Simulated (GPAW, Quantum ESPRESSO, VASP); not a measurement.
Code comparison for Zn (P6_3/mmc, 2 atoms in the cell)

Self-consistent single point.

```
CELL_PARAMETERS angstrom
      1.33000    -2.30363     0.00000
      1.33000     2.30363     0.00000
      0.00000     0.00000     4.95000
ATOMIC_POSITIONS crystal
  Zn 0.33333 0.66667 0.25000
  Zn 0.66667 0.33333 0.75000
```

Shared settings, as Quantum ESPRESSO writes them: occupations = smearing; smearing = fd; degauss = 0.0036749 Ry; K_POINTS = automatic 14 14 7 0 0 0. Potentials and cutoffs stand in the table.

```
code                                                                      model  pressure (GPa)  cutoff
----------------  -------------------------------------------------------------  --------------  ------
GPAW              LDA (Perdew-Wang 92), GPAW PAW datasets LDA (gpaw-data 1.0.1)           -8.95  800 eV
Quantum ESPRESSO                 LDA (PZ), PSlibrary PAW (LDA) pseudopotentials          -10.80   50 Ry
VASP                               LDA (PZ), VASP's LDA PAW potentials (set 64)           -8.33  300 eV
```

The spread over the programs that give each value: pressure within 2.47 GPa.

In the pressure, Quantum ESPRESSO (by 1.85) lies more than 1 GPa from the median of the plane-wave programs.

No cutoff test was made for any of the three runs. The pressures of VASP at 300 eV and Quantum ESPRESSO at 50 Ry may hold a Pulay error, so the differences can come from the cutoffs as well as from the potentials and don't rank the programs.

The starting cell has typed, rounded lattice constants, without a prior relaxation at this level.

Left out of this page: unnamed code, Elk and SIESTA (not drawn, or without a comparable value); ABINIT and FLEUR (with a known weakness of the program).
